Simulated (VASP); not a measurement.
Level of theory: PBE GGA, VASP's PBE PAW potentials (set 64) (plane waves; VASP).

The input files of a VASP run:

### KPOINTS
```
Regular mesh
0
gamma
  9 9 9
```

INCAR:
```
# general
SYSTEM =GaN
PREC   =Accurate
ENCUT  =520
LREAL  =.FALSE.   # projection in real space or not
LASPH  =.TRUE.   # aspherical one-centre terms

# electronic loop
EDIFF  =1E-6   # SCF stop (eV)
NELM   =100
ALGO   =Normal
LMAXMIX=4

# smearing
ISMEAR =0
SIGMA  =0.05   # width (eV)

# functional
GGA    =PE

# ions
ISIF   =2   # forces and stress, cell fixed

# output
LWAVE  =.FALSE.
LCHARG =.FALSE.
```

**POSCAR**
```
GaN
3.1813860
  0.0000000000   0.6999571885   0.7141846353
  0.6925839870   0.0000000000   0.7141846353
  0.6925839870   0.6999571885   0.0000000000
Ga N
1 1
Direct
  0.0000000000   0.0000000000   0.0000000000
  0.2381560000   0.2618440000   0.2618440000
```

POTCAR, in this order: Ga_d N (PBE.64 set). Program: vasp_std.

The run wrote:

File OSZICAR:
```
       N       E                     dE             d eps       ncg     rms          rms(c)
DAV:   1     0.837766721485E+02    0.83777E+02   -0.98048E+03  5872   0.251E+03
DAV:   2    -0.751819240222E+01   -0.91295E+02   -0.86072E+02  6001   0.352E+02
DAV:   3    -0.140384299795E+02   -0.65202E+01   -0.64825E+01  6070   0.861E+01
DAV:   4    -0.141418164398E+02   -0.10339E+00   -0.10331E+00  6375   0.116E+01
DAV:   5    -0.141432842705E+02   -0.14678E-02   -0.14678E-02  6024   0.123E+00    0.783E+00
DAV:   6    -0.120874052271E+02    0.20559E+01   -0.59812E+00  8175   0.500E+01    0.267E+00
DAV:   7    -0.121019099376E+02   -0.14505E-01   -0.37941E-01  5345   0.804E+00    0.179E+00
DAV:   8    -0.120974734102E+02    0.44365E-02   -0.64155E-02  6188   0.455E+00    0.759E-01
DAV:   9    -0.120925336062E+02    0.49398E-02   -0.22309E-02  8022   0.392E+00    0.177E-01
DAV:  10    -0.120927971514E+02   -0.26355E-03   -0.19922E-03  6099   0.776E-01    0.652E-02
DAV:  11    -0.120927244197E+02    0.72732E-04   -0.34246E-04  7920   0.335E-01    0.162E-02
DAV:  12    -0.120927302586E+02   -0.58389E-05   -0.30660E-05  5940   0.757E-02    0.955E-03
DAV:  13    -0.120927300497E+02    0.20891E-06   -0.16463E-06  5137   0.127E-02
   1 F= -.12092730E+02 E0= -.12092730E+02  d E =-.165292E-12
```

### OUTCAR
```
------------------------ aborting loop because EDIFF is reached ----------------------------------------
  FORCE on cell =-STRESS in cart. coord.  units (eV):
  Direction    XX          YY          ZZ          XY          YZ          ZX
  --------------------------------------------------------------------------------------
  Total        1.6582931      1.5664414      1.2029411      0.0000000     -0.5123022      0.0000000
  in kB      119.1621583    112.5618465     86.4413252      0.0000000    -36.8131754      0.0000000
  external PRESSURE =     106.0551100 kB  Pullay stress =       0.0000000 kB
  volume of cell :       22.30
      direct lattice vectors                 reciprocal lattice vectors
     0.000000000  2.226834000  2.272097000    -0.226924398  0.224534025  0.220061027
     2.203377000  0.000000000  2.272097000     0.226924398 -0.224534025  0.220061027
     2.203377000  2.226834000  0.000000000     0.226924398  0.224534025 -0.220061027
  FREE ENERGIE OF THE ION-ELECTRON SYSTEM (eV)
  ---------------------------------------------------
  free  energy   TOTEN  =       -12.0927300497 eV

  energy  without entropy=      -12.0927300497  energy(sigma->0) =      -12.09273005
```
(Selected blocks of OUTCAR.)

The compound is GaN in the zinc blende structure, a metastable form; wurtzite is the usual one. The cell was not relaxed at this level, atoms are displaced from their ideal sites.
